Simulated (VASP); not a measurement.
Computed with optB86b-vdW, VASP's PBE PAW potentials (set 64) (plane waves; VASP 6.6.1).

Input for VASP

KPOINTS:
```
Automatic
0
G
14 14 14
0 0 0
```

**INCAR**
```
SYSTEM = NbC
PREC = Accurate
ENCUT = 520
EDIFF = 1E-7
NELM = 100
ALGO = Normal
LREAL = .FALSE.
LASPH = .TRUE.
ISMEAR = 1
SIGMA = 0.1
GGA = MK
PARAM1 = 0.1234
PARAM2 = 1.0
LUSE_VDW = .TRUE.
AGGAC = 0.0
LMAXMIX = 4
LWAVE = .FALSE.
LCHARG = .FALSE.
ISIF = 2
```

**POSCAR**
```
NbC
1
    0.0000000000     2.2796293909     2.2796293909
    2.2796293909     0.0000000000     2.2796293909
    2.2796293909     2.2796293909     0.0000000000
Nb C
1 1
Direct
  0.0000000000   0.0000000000   0.0000000000
  0.5000000000   0.5000000000   0.5000000000
```

POTCAR, in this order: Nb_sv C (PBE.64 set). Program: vasp_std.

### Question
Predict the energy per atom (σ→0), pressure, band gap (on the k-mesh).

### Answer

energy per atom (σ→0): -8.472 eV/atom
band gap (on the k-mesh): none (metal, semimetal or under 0.01 eV)
pressure: -15.85 GPa

File OSZICAR:
```
...
DAV:   8    -0.169464247964E+02    0.53016E-02   -0.13718E-01  3424   0.407E+00    0.717E-01
DAV:   9    -0.169431374749E+02    0.32873E-02   -0.21036E-02  3416   0.134E+00    0.300E-01
DAV:  10    -0.169435388213E+02   -0.40135E-03   -0.14090E-03  3932   0.435E-01    0.100E-01
DAV:  11    -0.169434699507E+02    0.68871E-04   -0.43047E-04  3152   0.154E-01    0.228E-02
DAV:  12    -0.169434711009E+02   -0.11502E-05   -0.31280E-05  3888   0.786E-02    0.598E-03
DAV:  13    -0.169434709212E+02    0.17978E-06   -0.62691E-07  3656   0.662E-03    0.463E-03
DAV:  14    -0.169434709077E+02    0.13469E-07   -0.50881E-07  3380   0.116E-02
   1 F= -.16943471E+02 E0= -.16943220E+02  d E =-.753222E-03
```

The compound is NbC in the rock salt structure. This cell is one point of a volume scan, at 1.06 of the reference volume. The electron count is odd and the run is not spin-polarised, which forces a metal.
